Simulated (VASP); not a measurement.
# Al2Pd2PtSe3 (a cell with a defect) in VASP: notebook

The runs below take Al2Pd2PtSe3 (a cell with a defect) through single point, with PBE.

Program: VASP 6.6.1. These are calculated values, not measurements. Logs are shortened: lines on timing, memory, paths and dates and some standing lists are left out, and cuts for length are marked.

### 1 The crystal as given

The cell holds a defect, 8 atoms: a = 5.662 Å, b = 5.743 Å, c = 6.680 Å, α = 62.53°, β = 66.37°, γ = 92.04°.

The cell was built by a generator and needn't be a form met in nature.

### 2 Single point, PBE

File INCAR:

```
SYSTEM = Al2Pd2PtSe3
ALGO     = Fast           ! electronic algorithm
EDIFF    = 1E-6           ! SCF threshold, eV
ENCUT    = 520            ! plane-wave cutoff, eV
GGA      = PE             ! functional
ISIF     = 2              ! what is computed and relaxed
ISMEAR   = -1             ! smearing method
LASPH    = .True.         ! aspherical terms in the spheres
LCHARG   = .False.        ! write CHGCAR
LREAL    = .False.        ! projectors in reciprocal space
LWAVE    = .False.        ! write WAVECAR
NBANDS   = 37             ! bands
NELM     = 100            ! most SCF steps
PREC     = Accurate       ! precision mode
SIGMA    = 0.1            ! smearing width, eV
```

File KPOINTS:

```
k-points
0
Gamma
  3 3 3
  0 0 0
```

File POSCAR:

```
Al2Pd2PtSe3
1.0
   -0.1013880000      5.6606730000      0.0253050000
    5.7398180000     -0.1013880000     -0.1649530000
    2.9795870000      2.7550400000     -5.3056790000
Se Pt Pd Al
3 1 2 2
Direct
    0.3638766654      0.3754870816      0.7558914096
    0.6288172032      0.1290443270      0.2152582111
    0.1490631294      0.6432849659      0.2319373746
    0.8866803143      0.8903303973      0.7421110051
    0.9807051423     -0.0012400003      1.0002937014
    0.7627733698      0.2331505889      0.4496700782
    0.4497545121      0.5189307390      0.9869051361
    0.2445392306      0.7419514029      0.4975794720
```

Potentials or basis: VASP PAW PBE potentials, release 64 (Se, Pt, Pd, Al).

Run with:

```console
cat potpaw_PBE.64/Se/POTCAR potpaw_PBE.64/Pt/POTCAR potpaw_PBE.64/Pd/POTCAR potpaw_PBE.64/Al/POTCAR > POTCAR
mpirun -np 1 vasp_std > vasp.out
```

OUTCAR:

```text
SYSTEM = Al2Pd2PtSe3
   EDIFF = 1E-6
   ENCUT = 520
   GGA = PE
   ISIF = 2
   ISMEAR = -1
   LASPH = .True.
   LREAL = .False.
   NELM = 100
   PREC = Accurate

 ion  position               nearest neighbor table
   1  0.364  0.375  0.756-   7 2.25   8 2.36   5 2.37   6 2.81
   2  0.629  0.129  0.215-   6 2.27   5 2.32   8 2.39   7 2.57
   3  0.149  0.643  0.232-   7 2.24   8 2.33   5 2.42   6 2.52
   4  0.887  0.890  0.742-   5 2.31   6 2.42   8 2.50   7 2.55
   5  0.981  0.999  0.000-   4 2.31   2 2.32   1 2.37   3 2.42
   6  0.763  0.233  0.450-   2 2.27   4 2.42   3 2.52   1 2.81
   7  0.450  0.519  0.987-   3 2.24   1 2.25   4 2.55   2 2.57
   8  0.245  0.742  0.498-   3 2.33   1 2.36   2 2.39   4 2.50

  LATTYP: Found a triclinic cell.
 ALAT       =     6.4965467673
 B/A-ratio  =     1.5829736547
 C/A-ratio  =     1.8845436826
 COS(alpha) =     0.0076654274
 COS(beta)  =     0.4717461798
 COS(gamma) =     0.8605047618

  Lattice vectors:

 A1 = (   2.7602310000,  -2.8564280000,   5.1407260000)
 A2 = (   8.5000490000,  -2.9578160000,   4.9757730000)
 A3 = (  -6.0605620000,   0.1505930000,  10.6366630000)

Analysis of symmetry for initial positions (statically):
=====================================================================
 Subroutine PRICEL returns:
 Original cell was already a primitive cell.

 Routine SETGRP: Setting up the symmetry group for a
 triclinic supercell.

 Subroutine GETGRP returns: Found  1 space group operations
 (whereof  1 operations were pure point group operations)
 out of a pool of  2 trial point group operations.

The static configuration has the point symmetry C_1 .

Analysis of symmetry for dynamics (positions and initial velocities):
=====================================================================
 Subroutine PRICEL returns:
 Original cell was already a primitive cell.

 Routine SETGRP: Setting up the symmetry group for a
 triclinic supercell.

 Subroutine GETGRP returns: Found  1 space group operations
 (whereof  1 operations were pure point group operations)
 out of a pool of  2 trial point group operations.

The dynamic configuration has the point symmetry C_1 .

 Subroutine INISYM returns: Found  1 space group operations
 (whereof  1 operations are pure point group operations),
 and found     1 'primitive' translations

----------------------------------------------------------------------------------------
[... 100 lines left out ...]
   ISIF   =      2    stress and relaxation
   ISYM   =      2    0-nonsym 1-usesym 2-fastsym
   POTIM  = 0.5000    time-step for ionic-motion
   TEBEG  =    0.0;   TEEND  =   0.0 temperature during run
   PSTRESS=    0.0 pullay stress
   NELECT =      54.0000    total number of electrons
   NUPDOWN=      -1.0000    fix difference up-down
   EMIN   =  10.00;   EMAX   =-10.00  energy-range for DOS
   EFERMI =   0.00;   METHOD = LEGACY
   ISMEAR =    -1;   SIGMA  =   0.10  broadening in eV -4-tet -1-fermi 0-gaus
   EFERMI_NEDOS =   21; number of points for ismear=-14 and -15
   IALGO  =     68    algorithm
   IMIX   =      4    mixing-type and parameters
     AMIX     =   0.40;   BMIX     =  1.00
     AMIX_MAG =   1.60;   BMIX_MAG =  1.00
  volume/ion in A,a.u.               =      21.24       143.33
  Fermi-wavevector in a.u.,A,eV,Ry     =   1.117199  2.111200 16.981885  1.248133
  Thomas-Fermi vector in A             =   2.253820
   LORBIT       =      0    0 simple, 1 ext, 2 COOP (PROOUT), +10 PAW based schemes
   GGA     = PE    functional components
   LHFCALC =     F    Hartree Fock is set to
   AEXX    =    0.0000 exact exchange contribution
   IVDW    =     0    specifies the selected vdW correction
   LEPSILON=     F    determine dielectric tensor
   LRPA    =     F    only Hartree local field effects (RPA)
 non-spin polarized calculation
 RMM-DIIS sequential band-by-band and
  energy-cutoff  :      520.00
  volume of cell :      169.91
 maximum number of plane-waves:      4591
 NGX is ok and might be reduce to    42
   NGX = 21   NGY = 21   NGZ = 25

 number of electron      54.0000001 magnetization

 Free energy of the ion-electron system (eV)
  ---------------------------------------------------
  ext. energy  EPLUGINS =         0.00000000
  ---------------------------------------------------
  free energy    TOTEN  =       -34.97633084 eV

  energy without entropy =      -34.77187467  energy(sigma->0) =      -34.87410276

 E-fermi :   5.4637     XC(G=0):  -9.9743

 val. band max:        5.3926095957   @ k =  -0.3333   0.3333   0.3333
 cond. band min:       5.4906367362   @ k =   0.3333  -0.3333   0.3333
 fundamental gap:      0.0980271406
 Fermi energy:         5.4637230895

 k-point     1 :       0.0000    0.0000    0.0000
  band No.  band energies     occupation
      1      -9.1957      2.00000
      2      -8.2493      2.00000
      3      -8.0580      2.00000
      4      -1.3793      2.00000
      5      -0.4588      2.00000
      6      -0.1640      2.00000
[... 549 lines left out ...]
     36      10.8165      0.00000
     37      11.3998      0.00000

------------------------ aborting loop because EDIFF is reached ----------------------------------------

  FORCE on cell =-STRESS in cart. coord.  units (eV):
  Direction    XX          YY          ZZ          XY          YZ          ZX
  --------------------------------------------------------------------------------------
  -------------------------------------------------------------------------------------
  Total       12.5622375     12.3247947     11.6408337      3.4578386     -5.5933802     -4.3260740
  in kB      118.4542947    116.2153521    109.7660143     32.6053241    -52.7421886    -40.7922586
  external PRESSURE =     114.8118870 kB  Pullay stress =       0.0000000 kB

 VOLUME and BASIS-vectors are now :
 -----------------------------------------------------------------------------
  energy-cutoff  :      520.00
  volume of cell :      169.91
      direct lattice vectors                 reciprocal lattice vectors
    -0.101388000  5.660673000  0.025305000     0.005840541  0.176338059  0.094845694
     5.739818000 -0.101388000 -0.164953000     0.177169603  0.002722179  0.100909225
     2.979587000  2.755040000 -5.305679000    -0.005480328  0.000756398 -0.191162189

 POSITION                                       TOTAL-FORCE (eV/Angst)
 -----------------------------------------------------------------------------------
      4.37058      4.10423     -4.06325        -0.685666      0.365028      1.633999
      1.31832      4.13949     -1.14746         0.153974     -2.369915      0.438192
      4.36830      1.41757     -1.33293        -0.237631     -0.970197     -0.875578
      7.23162      6.97348     -4.06183        -3.527246     -1.006587      0.991012
      5.63414      5.45100     -0.14149         0.878542      1.554214     -1.808803
      2.60074      5.53303     -2.40496         1.922632     -0.038134     -0.007100
      5.87354      5.21226     -5.31042         0.171802      2.956610      0.616731
      5.71645      2.67988     -2.75620         1.323594     -0.491020     -0.988453
 -----------------------------------------------------------------------------------
    total drift:                               -0.000636     -0.000248     -0.000037

  FREE ENERGIE OF THE ION-ELECTRON SYSTEM (eV)
  ---------------------------------------------------
  free  energy   TOTEN  =       -34.9763308401 eV

  energy  without entropy=      -34.7718746745  energy(sigma->0) =      -34.87410276
```

OSZICAR:

```text
N       E                     dE             d eps       ncg     rms          rms(c)
DAV:   1     0.291509242358E+03    0.29151E+03   -0.23603E+04  1036   0.128E+03
DAV:   2    -0.155764426838E+02   -0.30709E+03   -0.29269E+03  1127   0.253E+02
DAV:   3    -0.354220430212E+02   -0.19846E+02   -0.19488E+02  1283   0.600E+01
DAV:   4    -0.357456777560E+02   -0.32363E+00   -0.32300E+00  1177   0.861E+00
DAV:   5    -0.357517254829E+02   -0.60477E-02   -0.60469E-02  1333   0.118E+00    0.162E+01
RMM:   6    -0.352035082823E+02    0.54822E+00   -0.26031E+00  1039   0.713E+00    0.105E+01
RMM:   7    -0.350769946882E+02    0.12651E+00   -0.79198E-01  1049   0.439E+00    0.574E+00
RMM:   8    -0.350838518521E+02   -0.68572E-02   -0.51524E-01  1053   0.338E+00    0.316E+00
RMM:   9    -0.349780538915E+02    0.10580E+00   -0.17907E-01  1074   0.218E+00    0.393E-01
RMM:  10    -0.349767515435E+02    0.13023E-02   -0.19397E-02  1162   0.582E-01    0.294E-01
RMM:  11    -0.349762201008E+02    0.53144E-03   -0.38120E-03  1183   0.287E-01    0.134E-01
RMM:  12    -0.349762769111E+02   -0.56810E-04   -0.93160E-04  1210   0.131E-01    0.628E-02
RMM:  13    -0.349763240733E+02   -0.47162E-04   -0.23440E-04  1190   0.639E-02    0.204E-02
RMM:  14    -0.349763304332E+02   -0.63599E-05   -0.46352E-05  1268   0.282E-02    0.119E-02
RMM:  15    -0.349763308401E+02   -0.40686E-06   -0.90106E-06  1197   0.140E-02
   1 F= -.34976331E+02 E0= -.34874103E+02  d E =-.204456E+00
```

stdout:

```text
POSCAR found type information on POSCAR SePtPdAl
 POSCAR found :  4 types and       8 ions
 scaLAPACK will be used
 LDA part: xc-table for (Slater+PW92), standard interpolation
 POSCAR, INCAR and KPOINTS ok, starting setup
 FFT: planning ... GRIDC
 FFT: planning ... GRID_SOFT
 FFT: planning ... GRID
 WAVECAR not read
 entering main loop
```

Wall time 70 s (1 thread of AMD EPYC 9R45 (Zen 5), shared host); peak memory 0.33 GiB.

Results:

```
Free energy            : -34.9763 eV
Pressure               : 11.5 GPa
Largest force          : 3.800 eV/Å
Band gap on the k mesh : none (metal or under the smearing width)
```

Forces in eV/Å, atoms in the order of the input:
```
Se  -0.686  0.365  1.634
Se   0.154 -2.370  0.438
Se  -0.238 -0.970 -0.876
Pt  -3.527 -1.007  0.991
Pd   0.879  1.554 -1.809
Pd   1.923 -0.038 -0.007
Al   0.172  2.957  0.617
Al   1.324 -0.491 -0.988
```

Stress tensor (GPa, compression positive):
```
11.85  3.26 -4.08
 3.26 11.62 -5.27
-4.08 -5.27 10.98
```

Levels at points of the mesh, in eV from the Fermi level:
| k point | band 25 | band 26 | band 27 | band 28 | band 29 | band 30 |
| --- | --- | --- | --- | --- | --- | --- |
| (0.00, 0.00, 0.00) | -0.76 | -0.55 | -0.46 | -0.32 | 2.02 | 2.35 |

Caveat: the k mesh is coarse (spacing up to 0.43 Å⁻¹), so the values aren't converged.

### 3 Single point, PBE

File INCAR:

```
SYSTEM = Al2Pd2PtSe3
PREC = Accurate
ENCUT = 520
EDIFF = 1E-6
ISMEAR = -1
SIGMA = 0.1
LREAL = .FALSE.
LASPH = .TRUE.
NELM = 100
ALGO = Normal
ISIF = 2
LWAVE = .FALSE.
LCHARG = .TRUE.
GGA = PE
LELF = .TRUE.
LVHAR = .TRUE.
NBANDS = 37
```

File KPOINTS:

```
Automatic mesh
0
G
  3 3 3
  0 0 0
```

File POSCAR:

```
Al2Pd2PtSe3
1.0
   -0.1013880000      5.6606730000      0.0253050000
    5.7398180000     -0.1013880000     -0.1649530000
    2.9795870000      2.7550400000     -5.3056790000
Se Pt Pd Al
3 1 2 2
Direct
    0.3709753084      0.3773067580      0.7485642551
    0.6242631664      0.1272651003      0.2158736364
    0.1485428648      0.6473411630      0.2319512753
    0.8865237460      0.8888352698      0.7417867608
    0.9807424798     -0.0032889973      1.0050533058
    0.7601706632      0.2337384199      0.4526601148
    0.4576654305      0.5217604014      0.9824096558
    0.2373872823      0.7421889314      0.5024229310
```

Potentials or basis: VASP PAW PBE potentials, release 64 (Se, Pt, Pd, Al).

Run with:

```console
cat potpaw_PBE.64/Se/POTCAR potpaw_PBE.64/Pt/POTCAR potpaw_PBE.64/Pd/POTCAR potpaw_PBE.64/Al/POTCAR > POTCAR
mpirun -np 1 vasp_std > vasp.out
```

It took 67 s on 1 thread of AMD EPYC 9R45 (Zen 5), shared host; peak memory 0.32 GiB.

The run converged. Its results:

```yaml
Free_energy: -35.3594 eV
Pressure: 10.4 GPa
Largest_force: 3.104 eV/Å
Band_gap_on_the_k_mesh: none (metal or under the smearing width)
```

Forces on the atoms (eV/Å):
```
Se  -0.599  0.207  1.333
Se   0.317 -2.052  0.299
Se  -0.838 -0.644 -0.642
Pt  -2.951 -0.716  0.643
Pd   0.906  1.260 -1.354
Pd   1.799 -0.184  0.245
Al   0.257  2.459  0.387
Al   1.110 -0.330 -0.910
```

Stress tensor (GPa, compression positive):
```
10.47  2.28 -2.99
 2.28 10.94 -4.95
-2.99 -4.95  9.83
```

Levels at points of the mesh, in eV from the Fermi level:
| k point | band 25 | band 26 | band 27 | band 28 | band 29 | band 30 |
| --- | --- | --- | --- | --- | --- | --- |
| (0.00, 0.00, 0.00) | -0.78 | -0.55 | -0.47 | -0.34 | 2.11 | 2.34 |

Caveat: the k mesh is coarse (spacing up to 0.43 Å⁻¹), so the values aren't converged.

### 4 Single point, PBE

File INCAR:

```
PREC = Accurate ; ENCUT = 520
EDIFF = 1E-7 ; ISMEAR = -1
SIGMA = 0.1 ; LREAL = F
LASPH = T ; NELM = 100
ALGO = Normal ; ISIF = 2
LWAVE = F ; LCHARG = F
GGA = PE ; NBANDS = 37
```

File KPOINTS:

```
regular mesh
0
Gamma
  3 3 3
```

File POSCAR:

```
Al2Pd2PtSe3
1.0
   -0.1013880000      5.6606730000      0.0253050000
    5.7398180000     -0.1013880000     -0.1649530000
    2.9795870000      2.7550400000     -5.3056790000
Se Pt Pd Al
3 1 2 2
Direct
    0.3775380783      0.3782132380      0.7404864095
    0.6182657869      0.1264251148      0.2150286540
    0.1470742845      0.6501396234      0.2323991394
    0.8861076792      0.8869569300      0.7417928503
    0.9807732054     -0.0051196937      1.0103818898
    0.7567451618      0.2349845246      0.4554448232
    0.4720817027      0.5250788503      0.9785783678
    0.2268994667      0.7407564478      0.5112673972
```

Run with:

```console
cat potpaw_PBE.64/Se/POTCAR potpaw_PBE.64/Pt/POTCAR potpaw_PBE.64/Pd/POTCAR potpaw_PBE.64/Al/POTCAR > POTCAR
mpirun -np 1 vasp_std > vasp.out
```

Wall time 71 s (1 thread of AMD EPYC 9R45 (Zen 5), shared host); peak memory 0.32 GiB.

The run converged. Its results:

```yaml
Free_energy: -35.7871 eV
Pressure: 9.3 GPa
Largest_force: 2.190 eV/Å
Band_gap_on_the_k_mesh: none (metal or under the smearing width)
```

Forces in eV/Å, atoms in the order of the input:
```
Se  -0.281  0.216  0.866
Se   0.351 -1.647  0.031
Se  -1.375 -0.198 -0.481
Pt  -2.119 -0.440  0.336
Pd   0.964  0.900 -0.929
Pd   1.614 -0.306  0.475
Al   0.115  1.591  0.286
Al   0.731 -0.117 -0.584
```

Stress tensor (GPa, compression positive):
```
 9.05  0.97 -1.54
 0.97 10.42 -4.27
-1.54 -4.27  8.51
```

Levels at points of the mesh, in eV from the Fermi level:
| k point | band 23 | band 24 | band 25 | band 26 | band 27 | band 28 | band 29 | band 30 | band 31 | band 32 |
| --- | --- | --- | --- | --- | --- | --- | --- | --- | --- | --- |
| (0.00, 0.00, 0.00) | -1.22 | -0.98 | -0.82 | -0.53 | -0.49 | -0.35 | 2.19 | 2.33 | 2.66 | 2.96 |

Caveat: the k mesh is coarse (spacing up to 0.43 Å⁻¹), so the values aren't converged. Spin-orbit coupling is left out, which matters for the levels of Pt.
